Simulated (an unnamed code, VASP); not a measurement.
# CdSe: VASP beside the unnamed code

Aim: how closely do two programs agree when they are given the same cell, functional and k mesh? The cell is generated by rule, not measured, and may not be a known phase. Of the first pair: The structure shown is the start of the unnamed-code relaxation below; VASP solves that cell, so the two are compared at the walk's first step.

Main program and level: unnamed code; plane waves, with VASP 6.6.1 beside it; r2SCAN.

## (1) Set-up

It takes space group R3m (No. 160, trigonal). The conventional cell has a = 4.313 Å, b = 4.313 Å, c = 10.861 Å, α = 90.00°, β = 90.00°, γ = 120.00°. Cd has 4 Se at 2.65 to 2.72 Å nearest. Nearest to Se lie 4 Cd at 2.65 to 2.72 Å. Farther neighbours and most contacts between anions are not listed.

## (2) the unnamed code: relaxation, r2SCAN

The unnamed code runs on its default PAW (the set named soft_2) files.

The two programs are compared at the cell with which this relaxation starts, whose forces are those of its first step.

File input.yaml:

```yaml
crystal:
  lattice:
    - [4.313, 0.0, 0.0]
    - [-2.1565, 3.7351675665, 0.0]
    - [0.0, 0.0, 10.8605610293]
  atoms:
    - { symbol: Cd, position: [0.0, 0.0, 0.0] }
    - { symbol: Se, position: [0.0, 0.0, 0.25] }
    - { symbol: Cd, position: [0.3333333333, 0.6666666667, 0.3333333333] }
    - { symbol: Se, position: [0.3333333333, 0.6666666667, 0.5833333333] }
    - { symbol: Cd, position: [0.6666666667, 0.3333333333, 0.6666666667] }
    - { symbol: Se, position: [0.6666666667, 0.3333333333, 0.9166666667] }
kpoints:
  mp_grid: { grid: [6, 6, 2] }
scf:
  occupations: { method: fixed }
  max_iter: 120
hamiltonian:
  xc: r2scan
output: {}
relax:
  f_tol: 0.01
  max_steps: 40
  cell: { fix: [a, b, angles] }
```

Launch:

```sh
dft run input.yaml --threads 4 --pin off --max-ram 10240MiB --backend cpu --events-out ev --progress --plain --runs-dir out
```

Numbers of over 12 decimals in the logs are rounded to 6 here.

The log of the run:

```text
Engine: dft, aarch64-unknown-linux-gnu
Pseudopotentials: kind: paw
Pseudopotential: Cd, paw, valence charge 20, recommended cutoff 500 eV (meta_gga), Cd.paw
Pseudopotential: Se, paw, valence charge 16, recommended cutoff 500 eV (meta_gga), Se.paw
Functional definition: r2SCAN
  parameter k0 = 0.174
  parameter k1 = 0.065
  parameter a1 = 4.9479
  exchange = r2scan_x(k0 = k0, k1 = k1, a1 = a1)
  correlation = r2scan_c
Crystal: 6 atoms, lattice volume = 174.961 Å³
Basis set: ecut = 500 eV, 4425 PW (Γ), exchange–correlation on 128×128×320 points (64 copies of the dense FFT grid, shifted against one another)
Bands: 65, of which v1, the nominal top of the filled ones, is band 54 counted from 1 (53 counted from 0)
Symmetry: 18 space group operations
Space group: R3m (ITA 160), of the structure as read, at distance tolerance 5.6e-5 Å
k-points: 14 of 72 (time reversal used)
Non-local potential: Cd, projectors of the file, l = 0: 3, l = 1: 2, l = 2: 2, l = 3: 1
Non-local potential: Se, projectors of the file, l = 0: 2, l = 1: 2, l = 2: 3, l = 3: 1
PAW form: soft (Blöchl's): semilocal exchange-correlation on the pseudo side does not see the compensation charge
PAW frozen core: Cd, regenerated for the run's functional (the file was generated under x = pbe(κ = 0.804, μ = 0.219515), c = pbe(β = 0.066725))
PAW frozen core: Se, regenerated for the run's functional (the file was generated under x = pbe(κ = 0.804, μ = 0.219515), c = pbe(β = 0.066725))
PAW one-centre angular grid: Cd, 590 points (default); XC on 160 Gauss nodes
PAW one-centre angular grid: Se, 590 points (default); XC on 160 Gauss nodes
Initial density: superposition of atomic densities (neutral atoms: chi_scale 0, normalization atom), corrected by the library's trained network
Initial wavefunctions: pseudopotential atomic-orbital guess
Functional: x = r2scan, c = r2scan; τ floored in thin density (d = 2e-4 eV/Å³)
SCF iter   1: F=—  HF=-41243.451561 eV  |F-HF|=—  |Δ(HF+E_count)|=         —  Δρ=5.17e-3  dr2=2.94e-2  dr2_τ=4.46e-2  ethr=1.77e-3  ⟨swp⟩=5.0  Hψ=2611  notcnv=0  defer=118
preconditioner: auto → Resta (q_TF=auto, 2.518 Å⁻¹)  ε∞=3.7  [insulator: Δε(μ)=0.994 eV  Ē_g=12.458 eV  n_scr=50 (ndim 8)  ℏωp=20.6 eV  f_vac=0.215  ε∞_Penn≈3.7]
SCF iter   2: F=—  HF=-41243.472528 eV  |F-HF|=—  |Δ(HF+E_count)|=   2.10e-2  Δρ=2.89e-3  dr2=7.87e-3  dr2_τ=1.46e-3  ethr=2.72e-5  ⟨swp⟩=2.5  Hψ=1659  notcnv=0  defer=120
SCF iter   3: F=—  HF=-41243.475628 eV  |F-HF|=—  |Δ(HF+E_count)|=   3.10e-3  Δρ=8.96e-4  dr2=1.19e-3  dr2_τ=8.84e-5  ethr=7.29e-6  ⟨swp⟩=2.4  Hψ=1033  notcnv=0  defer=107
automatic band count: iteration 3 solves 64 bands in place of 65: the levels show a gap, and the empty bands left out lie too high to hold charge; the band table lists the bands solved (type scf.n_extra_bands for more)
SCF iter   4: F=—  HF=-41243.476061 eV  |F-HF|=—  |Δ(HF+E_count)|=   4.34e-4  Δρ=1.88e-4  dr2=6.81e-5  dr2_τ=3.98e-6  ethr=1.10e-6  ⟨swp⟩=2.1  Hψ=1409  notcnv=0  defer=106
SCF iter   5: F=—  HF=-41243.476195 eV  |F-HF|=—  |Δ(HF+E_count)|=   1.34e-4  Δρ=6.65e-5  dr2=1.23e-5  dr2_τ=2.38e-7  ethr=6.30e-8  ⟨swp⟩=2.9  Hψ=1560  notcnv=0  defer=69
SCF iter   6: F=—  HF=-41243.476198 eV  |F-HF|=—  |Δ(HF+E_count)|=   3.09e-6  Δρ=2.01e-5  dr2=7.18e-7  dr2_τ=2.03e-8  ethr=1.14e-8  ⟨swp⟩=2.0  Hψ=1191  notcnv=0  defer=74
SCF iter   7: F=-41243.476198 eV  HF=-41243.476198 eV  |F-HF|=2.35e-8  |Δ(HF+E_count)|=   3.51e-7  Δρ=5.27e-6  dr2=4.26e-8  dr2_τ=1.77e-9  ethr=9.26e-11  ⟨swp⟩=4.0  Hψ=3076  notcnv=0
SCF 1 converged in 7 iterations: F = -41243.476198 eV  dr2 = 4.26e-8
  greatest PAW one-centre occupation: 1.001 electrons in one spin orbital (limit 2), on the Cd atom at site 4 (counted from 0), in its partial waves of l = 1
relax step   1: F+E_penalty+E_count = -41243.47619824 eV  Δ(F+E_penalty+E_count) = +0.000e0 eV  max|allowed force component| = 1.583e-1 eV/Å  Δτ_max = 0.0000 Å  P = -0.483 GPa  Ω = 174.961 Å³  fix = [a, b, alpha, beta, gamma]  reactions: a +0.261, b +0.261 GPa  (7 SCF iters, dr2 threshold 1.00e-7 eV, accepted)
[...]
relax step   2: F+E_penalty+E_count = -41243.49689391 eV  Δ(F+E_penalty+E_count) = -2.070e-2 eV  max|allowed force component| = 5.517e-2 eV/Å  Δτ_max = 0.0083 Å  P = +0.741 GPa  Ω = 170.691 Å³  energy of the carried Pulay correction = +1.005e-3 eV  fix = [a, b, alpha, beta, gamma]  reactions: a +0.670, b +0.670 GPa  (6 SCF iters, dr2 threshold 6.00e-7 eV, accepted)
[...]
relax step   3: F+E_penalty+E_count = -41243.50003371 eV  Δ(F+E_penalty+E_count) = -3.140e-3 eV  max|allowed force component| = 1.177e-2 eV/Å  Δτ_max = 0.0009 Å  P = +0.294 GPa  Ω = 172.099 Å³  energy of the carried Pulay correction = +6.710e-4 eV  fix = [a, b, alpha, beta, gamma]  reactions: a +0.493, b +0.493 GPa  (5 SCF iters, dr2 threshold 6.00e-7 eV, accepted)
[...]
relax step   4: F+E_penalty+E_count = -41243.50012444 eV  Δ(F+E_penalty+E_count) = -9.073e-5 eV  max|allowed force component| = 1.580e-4 eV/Å  Δτ_max = 0.0008 Å  P = +0.327 GPa  Ω = 171.990 Å³  energy of the carried Pulay correction = +6.966e-4 eV  fix = [a, b, alpha, beta, gamma]  reactions: a +0.491, b +0.491 GPa  (5 SCF iters, dr2 threshold 2.62e-8 eV, accepted)
[...]
relax step   5: F+E_penalty+E_count = -41243.49946780 eV  Δ(F+E_penalty+E_count) = +6.566e-4 eV  max|allowed force component| = 1.933e-4 eV/Å  Δτ_max = 0.0000 Å  P = +0.323 GPa  Ω = 171.990 Å³  fix = [a, b, alpha, beta, gamma]  reactions: a +0.489, b +0.489 GPa  stress off target by 8.35e-3 GPa on what of the cell is left free  SCF on the basis re-selected at this cell (its energy is not comparable with the rows above)  (5 SCF iters)
basis re-selected at this cell: Δ(F+E_penalty+E_count) = +6.566e-4 eV, ΔP = -0.004 GPa vs the last step (what re-selecting the basis moved, of the pressure what is left beyond the Pulay correction that the steps carried, after the strain that the cell walked since its last selection, with what the two solves' SCF thresholds leave and, on support functions, any second-order correction that the steps lacked; it is no m [...]
SCF converged after 5 iterations
Free energy (F): -41243.499468 eV
Harris-Foulkes:  -41243.499468 eV  (|F-HF|=1.46e-11)
Internal energy: -41243.499468 eV  (E = F + TS)
E sigma→0 (E₀):  -41243.499468 eV
Fermi energy:    6.924999 eV
--- Per-component energies (eV) ---
  E_band       = -2808.005647
  E_kinetic    = 1872.821626
  E_local      = -19269.289650  (includes V_loc(G=0)·N_el)
  E_nonlocal   = -1682.080104
  E_hartree    = 9160.936772
  E_xc         = -799.883804
  E_vxc        = -1054.941532  (∫ρ·V_xc dr)
  E_paw        = -18094.130286  (= ΣΔE_a)
  E_vpaw       = -1063.963081  (= ΣTr[D̂ρ^β])
  E_aug_tail   = -0.000617  (compensation charges beyond the density's cutoff)
  E_vtau       = 67.574142  (kinetic-family band-sum trace: ∫τ·v_τ [+ j·A + Jᵃ·Aᵃ] dr)
  E_ewald      = -12424.884782
  E_core_change = -6.988623  (= ΣΔE_core)
  E_smearing   = -0.000000  (= −TS)
  E_closure    = 0.000000  (closes the sum)
  Σ components = -41243.499468   (vs F -41243.499468, Δ=0.00e0)
--- Forces (eV/Å), atoms counted from 1 ---
  atom   1  Cd    -0.00000000     0.00000000     0.00019383
  atom   2  Se    -0.00000000    -0.00000000    -0.00019269
  atom   3  Cd    -0.00000000     0.00000000     0.00019383
  atom   4  Se    -0.00000000    -0.00000000    -0.00019269
  atom   5  Cd     0.00000000     0.00000000     0.00019383
  atom   6  Se    -0.00000000    -0.00000000    -0.00019269
  max |Σ_I F_I| component: 3.41e-6 eV/Å
--- Stress (GPa, compression-positive) ---
        0.489102       0.000000      -0.000000
       -0.000000       0.489102      -0.000000
       -0.000000      -0.000000      -0.008345
  P = ⅓ Tr σ = 0.3233 GPa (3.233 kbar)
--- Relaxed structure (4 steps of the walk, 4 accepted, 1 SCFs on fresh bases) ---
  F+E_penalty+E_count = -41243.49946780 eV   max|allowed force component| = 1.933e-4 eV/Å   (the final SCF, on the basis selected at the relaxed cell)
  cell:  # Å, volume = 171.9904 Å³
    - [4.313000, 0, 0]
    - [-2.156500, 3.735168, 0]
    - [0, 0, 10.676153]
  atoms:
    - { symbol: Cd, position: [0, 0, 0.000754806] }
    - { symbol: Se, position: [0, 0, 0.249245] }
    - { symbol: Cd, position: [0.333333, 0.666667, 0.334088] }
    - { symbol: Se, position: [0.333333, 0.666667, 0.582579] }
    - { symbol: Cd, position: [0.666667, 0.333333, 0.667421] }
    - { symbol: Se, position: [0.666667, 0.333333, 0.915912] }
```

The job ended after 21 s (4 threads of Arm Neoverse V2, shared host; peak memory 0.89 GiB).

(Part 1 of 2 ends here.)

[Lines on the potential files, build, host, timing and source positions are cut from VASP's logs without a mark.]

[Logs are printed without paths, hosts, clocks, repeated set-up lines and the standing remarks that a program may print on its own settings, such as how far it seeks lower states.]

[Hosts, paths, dates, database ids (printed as entryN), source tags and the programs' standing remarks are cut or masked in the printed files.]

[VASP runs that did not converge can be left out without a line of their own.]
